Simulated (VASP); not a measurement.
Method: PBEsol GGA, VASP's PBE PAW potentials (set 64) (plane waves; VASP).

Input for VASP

File KPOINTS:
```
Automatic mesh
0
Gamma
5 5 3
0 0 0
```

INCAR:
```
LORBIT = 11   ! lm-projected
PREC = Accurate
LWAVE = F
EDIFF = 1E-6   ! SCF stop (eV)
LCHARG = F
LREAL = F   ! projection in real space or not
SYSTEM = Sc
LASPH = T   ! aspherical one-centre terms
SIGMA = 0.3   ! width (eV)
GGA = PS   ! PBEsol
NELM = 100   ! most electronic steps
ISIF = 2   ! forces and stress, cell fixed
LMAXMIX = 4   ! l cut-off of mixed one-centre charges
ALGO = Normal   ! blocked Davidson
ENCUT = 300   ! plane-wave cut-off (eV)
ISMEAR = 1   ! Methfessel-Paxton
ISPIN = 2   ! spin-polarised
```

POSCAR:
```
Sc
1
    3.2912200000     0.0000000000     0.0000000000
   -1.6456100000     2.8502800000     0.0000000000
    0.0000000000     0.0000000000     5.3325700000
Sc
2
Direct
  0.3517750000   0.6703440000   0.2399420000
  0.6482250000   0.3296560000   0.7600580000
```

POTCAR, in this order: Sc_sv (PBE.64 set). Program: vasp_std. The INCAR's line for the spin-polarised start is left out here.

The resulting files:

**OSZICAR**
```
       N       E                     dE             d eps       ncg     rms          rms(c)
DAV:   1     0.256987932271E+03    0.25699E+03   -0.92731E+03  2592   0.975E+02
DAV:   2    -0.261649445708E+01   -0.25960E+03   -0.25726E+03  3088   0.565E+02
DAV:   3    -0.143453364717E+02   -0.11729E+02   -0.11401E+02  4080   0.118E+02
DAV:   4    -0.144482071908E+02   -0.10287E+00   -0.10269E+00  3376   0.114E+01
DAV:   5    -0.144500200749E+02   -0.18129E-02   -0.18123E-02  4080   0.139E+00    0.978E+00
DAV:   6    -0.132920070867E+02    0.11580E+01   -0.35061E+00  3104   0.208E+01    0.340E+00
DAV:   7    -0.131517022272E+02    0.14030E+00   -0.69736E-01  3376   0.890E+00    0.150E+00
DAV:   8    -0.131493081800E+02    0.23940E-02   -0.53966E-02  3240   0.204E+00    0.714E-01
DAV:   9    -0.131454006920E+02    0.39075E-02   -0.54124E-03  3376   0.645E-01    0.403E-01
DAV:  10    -0.131442467235E+02    0.11540E-02   -0.34499E-03  2992   0.591E-01    0.548E-02
DAV:  11    -0.131443977730E+02   -0.15105E-03   -0.52295E-04  3736   0.214E-01    0.285E-02
DAV:  12    -0.131444263162E+02   -0.28543E-04   -0.55796E-05  3352   0.694E-02    0.901E-03
DAV:  13    -0.131444303826E+02   -0.40664E-05   -0.15991E-05  2376   0.226E-02    0.365E-03
DAV:  14    -0.131444306754E+02   -0.29278E-06   -0.17019E-06  2392   0.122E-02
   1 F= -.13144431E+02 E0= -.13145354E+02  d E =0.277053E-02  mag=     1.1917
```

**OUTCAR**
```
------------------------ aborting loop because EDIFF is reached ----------------------------------------
  FORCE on cell =-STRESS in cart. coord.  units (eV):
  Direction    XX          YY          ZZ          XY          YZ          ZX
  --------------------------------------------------------------------------------------
  Total       -0.8284539     -0.7433362     -1.1339774     -0.1882192     -0.0095878     -0.0767705
  in kB      -26.5337080    -23.8075595    -36.3190089     -6.0282827     -0.3070785     -2.4588051
  external PRESSURE =     -28.8867588 kB  Pullay stress =       0.0000000 kB
  volume of cell :       50.02
      direct lattice vectors                 reciprocal lattice vectors
     3.291220000  0.000000000  0.000000000     0.303838698  0.175421362  0.000000000
    -1.645610000  2.850280000  0.000000000     0.000000000  0.350842724  0.000000000
     0.000000000  0.000000000  5.332570000     0.000000000  0.000000000  0.187526840
 POSITION                                       TOTAL-FORCE (eV/Angst)
 -----------------------------------------------------------------------------------
      0.05464      1.91067      1.27951        -0.154842     -0.022056      0.298075
      1.59097      0.93961      4.05306         0.154842      0.022056     -0.298075
 -----------------------------------------------------------------------------------
    total drift:                               -0.000000     -0.000000     -0.000000
  FREE ENERGIE OF THE ION-ELECTRON SYSTEM (eV)
  ---------------------------------------------------
  free  energy   TOTEN  =       -13.1444306754 eV

  energy  without entropy=      -13.1472012076  energy(sigma->0) =      -13.14535419

 total charge

# of ion       s       p       d       tot
------------------------------------------
    1        2.273   6.103   0.994   9.370
    2        2.273   6.103   0.994   9.370
--------------------------------------------------
tot          4.546  12.207   1.988  18.740

 magnetization (x)

# of ion       s       p       d       tot
------------------------------------------
    1        0.004   0.045   0.290   0.340
    2        0.004   0.045   0.290   0.340
--------------------------------------------------
tot          0.009   0.090   0.580   0.679
```
(Selected blocks of OUTCAR.)

At this cut-off the stress carries a Pulay error, which pulls relaxed volumes low.  The run starts ferromagnetic (1 μB on each atom) and keeps a moment of 1.19 μB per cell. Real scandium metal is paramagnetic, so this moment, found on a coarse k-mesh with displaced atoms, is no sign of a ferromagnetic ground state.

The structure comes from a computed database's Sc entry; how it stands against other phases isn't given here. The cell was not relaxed at this level, atoms are displaced from their ideal sites. The k-mesh is coarse (spacing up to 0.44 per Å, 2π included), so the numbers may not be converged in it. The run is one of a series of settings (SIGMA = 0.3, KPOINTS 5×5×3 Γ-centred mesh against the base run), some of them coarse on purpose.
